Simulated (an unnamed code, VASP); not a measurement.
**Te2Pd: VASP beside the unnamed code**

One calculation is typed for both programs; each brings its own data sets. How far apart do they land? The cell is taken from a series of runs on this material, whose earlier steps may have relaxed, scaled, displaced or heated it; both programs get it as it stands.

Calculated with the unnamed code; plane waves, with VASP 6.6.1 beside it; PBEsol.

### Step 1. Starting point

The cell holds 3 atoms: 1 Pd and 2 Te. Cell: a = 3.964 Å, b = 4.084 Å, c = 30.424 Å, α = 90.0°, β = 90.0°, γ = 119.0°. Vacuum lies along c.

### Step 2. The unnamed code: zone-centre phonons, PBEsol

The unnamed code runs on its PAW soft_1 files.

Second derivatives magnify differences that forces hide, and they need a tight electronic threshold.

File input.yaml:

```yaml
crystal:
  lattice:
    - [3.964364127, 0.0, 0.0]
    - [-1.9821820635, 3.5705696455, 0.0]
    - [0.0, 0.0, 30.424]
  atoms:
    - { symbol: Pd, position: [0.0, 0.0, 0.328687878] }
    - { symbol: Te, position: [0.3293522959, 0.6587045919, 0.3721283382] }
    - { symbol: Te, position: [0.6706477041, 0.3412954081, 0.2852474178] }
  periodic: [true, true, false]
kpoints:
  mp_grid: { grid: [12, 12, 1] }
hamiltonian:
  xc: pbesol
  pseudopotentials: { kind: paw, paw: { folder: soft_1 }, xc_functional: pbe }
scf:
  occupations: { method: fixed }
output:
  eigenvalues: true
phonons:
  method: dfpt
```

Started as:

```sh
$ dft run input.yaml --threads 4 --pin off --max-ram 16384MiB --backend cpu --events-out ev --progress --plain --runs-dir out
```

Numbers of over 12 decimals in the logs are rounded to 6 here.

Output:

```text
Warning: crystal.symmetry: narrowed to the stabiliser of the run's FFT grids — unitary ops 4 → 2. A phonons.method: dfpt run fills in the rows of the dynamical matrix that it does not solve by its symmetry operations, which is exact only for operations that map its FFT grids onto themselves: filled in by any other, the frequencies could depend on the order in which like atoms are typed, or, by more than the grids' own error, on where the crystal sits among the grids' points. Excluded: 2 operations. The run can therefore solve more perturbations, solve them on more k-points, or both, and cost more. [rest of the remark cut]
Engine: dft, x86_64-unknown-linux-gnu
Pseudopotentials: kind: paw
Pseudopotential: Pd, paw, valence charge 18, recommended cutoff 420 eV (normal), soft_1/Pd.paw
Pseudopotential: Te, paw, valence charge 16, recommended cutoff 420 eV (normal), soft_1/Te.paw
Functional definition: PBEsol
  exchange = pbesol_x
  correlation = pbesol_c
Crystal: 3 atoms, lattice volume = 430.653 Å³
Basis set: ecut = 420 eV, 8433 PW (Γ), exchange–correlation on 60×60×432 points (8 copies of the dense FFT grid, shifted against one another)
Bands: 30, of which v1, the nominal top of the filled ones, is band 25 counted from 1 (24 counted from 0)
Symmetry: 4 space group operations
k-points: 43 of 144 (irreducible under 2 space group operations, time reversal used)
Non-local potential: Pd, projectors of the file, l = 0: 2, l = 1: 2, l = 2: 2, l = 3: 1
Non-local potential: Te, projectors of the file, l = 0: 2, l = 1: 2, l = 2: 2, l = 3: 1
PAW form: soft (Blöchl's): semilocal exchange-correlation on the pseudo side does not see the compensation charge
PAW frozen core: Pd, regenerated for the run's functional, and the local potential with it (the file was generated under x = pbe(κ = 0.804, μ = 0.219515), c = pbe(β = 0.066725))
PAW frozen core: Te, regenerated for the run's functional, and the local potential with it (the file was generated under x = pbe(κ = 0.804, μ = 0.219515), c = pbe(β = 0.066725))
PAW one-centre angular grid: Pd, 590 points (default); XC on 64 Gauss nodes
PAW one-centre angular grid: Te, 590 points (default); XC on 64 Gauss nodes
Initial density: superposition of atomic densities (neutral atoms: chi_scale 0, normalization atom)
Initial wavefunctions: pseudopotential atomic-orbital guess
Functional: x = pbesol(κ = 0.804, μ = 0.123457), c = pbesol(β = 0.046)
SCF iter   1: F=—  HF=-20714.136730 eV  |F-HF|=—  |Δ(HF+E_count)|=         —  Δρ=6.37e-2  dr2=2.65e1  ethr=3.10e-3  ⟨swp⟩=6.8  Hψ=6255  notcnv=0  defer=128
preconditioner: auto → Resta (q_TF=auto, 1.906 Å⁻¹)  ε∞=2.1  [insulator: Δε(μ)=1.120 eV  Ē_g=7.931 eV  n_scr=52 (ndim 8)  ℏωp=8.4 eV  f_vac=0.777  ε∞_Penn≈2.1  vacuum switching on, ρ_ref=4.6e-3 e/Å³]
SCF iter   2: F=—  HF=-20716.788746 eV  |F-HF|=—  |Δ(HF+E_count)|=    2.65e0  Δρ=6.65e-2  dr2=2.86e1  ethr=3.10e-3  ⟨swp⟩=5.7  Hψ=5090  notcnv=0  defer=129
SCF iter   3: F=—  HF=-20710.691944 eV  |F-HF|=—  |Δ(HF+E_count)|=    6.10e0  Δρ=1.26e-2  dr2=1.10e0  ethr=3.10e-3  ⟨swp⟩=4.3  Hψ=3776  notcnv=0  defer=129
SCF iter   4: F=—  HF=-20710.590371 eV  |F-HF|=—  |Δ(HF+E_count)|=   1.02e-1  Δρ=9.72e-3  dr2=6.20e-1  ethr=2.21e-3  ⟨swp⟩=3.8  Hψ=2680  notcnv=0  defer=129
SCF iter   5: F=—  HF=-20710.520392 eV  |F-HF|=—  |Δ(HF+E_count)|=   7.00e-2  Δρ=3.63e-3  dr2=9.13e-2  ethr=1.24e-3  ⟨swp⟩=2.0  Hψ=2053  notcnv=0  defer=128
SCF iter   6: F=—  HF=-20710.506049 eV  |F-HF|=—  |Δ(HF+E_count)|=   1.43e-2  Δρ=1.76e-3  dr2=2.34e-2  ethr=1.83e-4  ⟨swp⟩=2.0  Hψ=1814  notcnv=0  defer=129
SCF iter   7: F=—  HF=-20710.502963 eV  |F-HF|=—  |Δ(HF+E_count)|=   3.09e-3  Δρ=4.44e-4  dr2=1.73e-3  ethr=4.67e-5  ⟨swp⟩=2.5  Hψ=1831  notcnv=0  defer=129
SCF iter   8: F=—  HF=-20710.502570 eV  |F-HF|=—  |Δ(HF+E_count)|=   3.93e-4  Δρ=2.19e-4  dr2=3.38e-4  ethr=3.46e-6  ⟨swp⟩=2.5  Hψ=1884  notcnv=0  defer=129
SCF iter   9: F=—  HF=-20710.502509 eV  |F-HF|=—  |Δ(HF+E_count)|=   6.06e-5  Δρ=3.44e-5  dr2=7.55e-6  ethr=6.76e-7  ⟨swp⟩=3.1  Hψ=2341  notcnv=0  defer=129
SCF iter  10: F=—  HF=-20710.502517 eV  |F-HF|=—  |Δ(HF+E_count)|=   7.66e-6  Δρ=1.56e-5  dr2=1.55e-6  ethr=1.51e-8  ⟨swp⟩=3.3  Hψ=2889  notcnv=0  defer=129
SCF iter  11: F=—  HF=-20710.502592 eV  |F-HF|=—  |Δ(HF+E_count)|=   7.56e-5  Δρ=1.97e-6  dr2=3.28e-8  ethr=3.10e-9  ⟨swp⟩=2.9  Hψ=2094  notcnv=0  defer=129
SCF iter  12: F=—  HF=-20710.502592 eV  |F-HF|=—  |Δ(HF+E_count)|=   7.55e-9  Δρ=6.73e-7  dr2=2.36e-9  ethr=6.56e-11  ⟨swp⟩=3.7  Hψ=2652  notcnv=0  defer=129
SCF iter  13: F=—  HF=-20710.502592 eV  |F-HF|=—  |Δ(HF+E_count)|=  3.71e-10  Δρ=2.16e-7  dr2=2.51e-10  ethr=4.72e-12  ⟨swp⟩=3.7  Hψ=2874  notcnv=0  defer=129
SCF iter  14: F=-20710.502592 eV  HF=-20710.502592 eV  |F-HF|=1.46e-11  |Δ(HF+E_count)|=  1.46e-11  Δρ=3.24e-8  dr2=8.57e-12  ethr=1.00e-12  ⟨swp⟩=31.8  Hψ=14613  notcnv=0
SCF 1 converged in 14 iterations: F = -20710.502592 eV  dr2 = 8.57e-12
  greatest PAW one-centre occupation: 0.999 electrons in one spin orbital (limit 2), on the Pd atom at site 0 (counted from 0), in its partial waves of l = 0
DFPT response loops at Γ: preconditioner auto → none (the input reference at scf.mixing.eps_inf says where Resta's filter doesn't serve); β = 0.50; Broyden in place of MSR1
SCF converged after 14 iterations
Free energy (F): -20710.502592 eV
Harris-Foulkes:  -20710.502592 eV  (|F-HF|=1.46e-11)
Internal energy: -20710.502592 eV  (E = F + TS)
E sigma→0 (E₀):  -20710.502592 eV
Fermi energy:    -4.606052 eV
--- Per-component energies (eV) ---
  E_band       = -1554.253851
  E_kinetic    = 792.309438
  E_local      = -105725.648708  (includes V_loc(G=0)·N_el)
  E_nonlocal   = 507.107910
  E_hartree    = 52233.253093
  E_xc         = -380.713297
  E_vxc        = -378.470746  (∫ρ·V_xc dr)
  E_paw        = -12930.593919  (= ΣΔE_a)
  E_vpaw       = -1216.058021  (= ΣTr[D̂ρ^β])
  E_aug_tail   = 0.000384  (compensation charges beyond the density's cutoff)
  E_ewald      = 44792.730358
  E_core_change = 1.052148  (= ΣΔE_core)
  E_smearing   = -0.000000  (= −TS)
  E_closure    = 0.000000  (closes the sum)
  Σ components = -20710.502592   (vs F -20710.502592, Δ=0.00e0)
--- Band table (eV; the first three rows and the last of 43) ---
  k-point 0: bands = [... 21 lower, -6.5652, -5.3214, -4.9027, -4.6061, -3.0544, -3.0153, -0.7449 (-0.7452°), -0.7086, ... 1 higher]
  k-point 1: bands = [... 21 lower, -6.6593, -5.3956, -5.0450, -4.7220, -3.4513, -3.0521, -0.5538 (-0.5550°), -0.4899, ... 1 higher]
  k-point 2: bands = [... 21 lower, -6.9685, -5.9122, -5.0612, -4.8726, -4.2019, -3.0951, -0.2676 (-0.2690°), -0.1780, ... 1 higher]
  k-point 42: bands = [... 21 lower, -7.8052, -7.2479, -6.8921, -5.8155, -4.2943, -3.5515, 0.4392 (0.4392°), 0.7414, ... 1 higher]
  ° read free of the cell's end (the report's vacuum.weakly_bound_levels)
--- Phonons (Γ-DFPT): 9 representative perturbations + reference, on 43 of 144 k-points (Σ response iterations 36) ---
  ASR residual: 1.375e-4 → 0.000e0 eV/Å²; symmetrization residual: 4.475e-5 eV/Å²
  The last average, over the group as it would stand without the narrowing to the FFT grids, took up to 9.626e-6 eV/Å² of the zone centre's force constants
  ASR residual per site (eV/Å²): 1.38e-4 3.39e-5 2.21e-5
  Γ frequencies (cm⁻¹): 0.00 0.00 0.00 117.11 121.04 138.92 184.84 190.93 198.40
  non-analytic LO–TO correction: not included (Born effective charges unavailable; polar crystals: no LO–TO splitting at Γ)
```

Wall time 54 s (4 threads of AMD EPYC 9R45 (Zen 5), shared host); peak memory 2.1 GiB.

The column dr2 measures how far the density is from self-consistency, as an energy; F and HF (Harris–Foulkes) agree once it is small.

(Part 1 of 2 ends here.)

[Lines on the potential files, build, host, timing and source positions are cut from VASP's logs without a mark.]

[Logs are printed without paths, hosts, clocks, repeated set-up lines and the standing remarks that a program may print on its own settings, such as how far it seeks lower states.]

[Hosts, paths, dates, database ids (printed as entryN), source tags and the programs' standing remarks are cut or masked in the printed files.]

[VASP runs that did not converge can be left out without a line of their own.]
